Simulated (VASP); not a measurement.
OSZICAR of a VASP run on VN (rock salt):

OSZICAR:
```
       N       E                     dE             d eps       ncg     rms          rms(c)
DAV:   1     0.156865518672E+03    0.15687E+03   -0.10988E+04  2712   0.176E+03
DAV:   2    -0.174520874645E+02   -0.17432E+03   -0.16890E+03  2904   0.452E+02
DAV:   3    -0.255889369289E+02   -0.81368E+01   -0.79827E+01  2993   0.996E+01
DAV:   4    -0.257107728851E+02   -0.12184E+00   -0.12167E+00  3079   0.112E+01
DAV:   5    -0.257122307867E+02   -0.14579E-02   -0.14578E-02  2987   0.111E+00    0.347E+01
DAV:   6    -0.214813014467E+02    0.42309E+01   -0.30095E+01  3447   0.747E+01    0.920E+00
DAV:   7    -0.206771229550E+02    0.80418E+00   -0.67024E+00  3116   0.348E+01    0.112E+01
DAV:   8    -0.206020079288E+02    0.75115E-01   -0.96283E-01  2857   0.155E+01    0.290E+00
DAV:   9    -0.205457990213E+02    0.56209E-01   -0.15127E-01  3016   0.624E+00    0.371E-01
DAV:  10    -0.205457882136E+02    0.10808E-04   -0.78502E-03  2794   0.108E+00    0.281E-01
DAV:  11    -0.205455966059E+02    0.19161E-03   -0.49326E-04  2789   0.331E-01    0.443E-02
DAV:  12    -0.205455964000E+02    0.20592E-06   -0.37927E-05  2844   0.626E-02    0.330E-02
DAV:  13    -0.205455941603E+02    0.22397E-05   -0.58835E-06  2904   0.257E-02    0.589E-03
DAV:  14    -0.205455941297E+02    0.30613E-07   -0.17996E-07  2123   0.658E-03
   1 F= -.19518244E+02 E0= -.19518319E+02  d E =-.195182E+02
```

Task: Which electronic solver shows in the log?

Result: It is blocked Davidson (ALGO = Normal, or the opening steps of other solvers). The INCAR had ALGO = Normal.

Task: How was spin treated?

Result: Without spin polarisation: there is no mag entry.

Task: Can the final energy be trusted as converged?

Result: Self-consistency was reached. It stopped with EDIFF = 1E-7, NELM = 100, NSW = 40 and EDIFFG = -0.01 after 1 ionic step (PBEsol GGA, plane waves, VASP's PBE PAW potentials (set 64)).

The compound is VN in the rock salt structure, which distorts at low temperature. It was relaxed first under an external pressure of 10 GPa, which is also applied in this run. F and E0 in the last line therefore include the pressure–volume term, unlike the energies in the DAV lines. The run is not spin-polarised, so no magnetic state was tried. VASP warned that the highest band is occupied, so more bands are needed.
